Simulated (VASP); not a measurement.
# K$_{3}$Sn (space group Fm-3m): computed properties

Level of theory: PBEsol GGA, VASP's PBE PAW potentials (set 64) (plane waves; VASP).

* **space group**: Fm-3m (225)
* **cell**: a = b = c = 8.726 Å, α = β = γ = 90.00°
* **volume per atom**: 41.52 Å³/atom
* **band gap (over mesh and band path)**: none (metal, semimetal or under 0.01 eV)
* **moment per primitive cell (one K$_{3}$Sn unit, ferromagnetic)**: 1.00 μB
* **band gap with spin-orbit coupling**: none (metallic)
* **density**: 2.36 g/cm³

```cif
data_K3Sn
_chemical_formula_sum 'K3 Sn1'
_space_group_name_H-M_alt 'P 1'
_space_group_IT_number 1
_cell_length_a 6.17002
_cell_length_b 6.17002
_cell_length_c 6.17002
_cell_angle_alpha 60.000
_cell_angle_beta 60.000
_cell_angle_gamma 60.000
loop_
_space_group_symop_operation_xyz
  'x, y, z'
loop_
_atom_site_label
_atom_site_type_symbol
_atom_site_fract_x
_atom_site_fract_y
_atom_site_fract_z
_atom_site_occupancy
K1 K 0.25000 0.25000 0.25000 1
K2 K 0.75000 0.75000 0.75000 1
K3 K 0.50000 0.50000 0.50000 1
Sn1 Sn 0.00000 0.00000 0.00000 1
```

The run has a spin-polarised start. Unless said otherwise, spin-orbit coupling is left out, though it shifts the bands of the heavy elements here.

The structure comes from a computed database's K3Sn entry (Fm-3m); how it stands against other phases isn't given here. It was relaxed first, which changed the volume by -5 %. Symmetry was kept, so distortions that lower it aren't found.
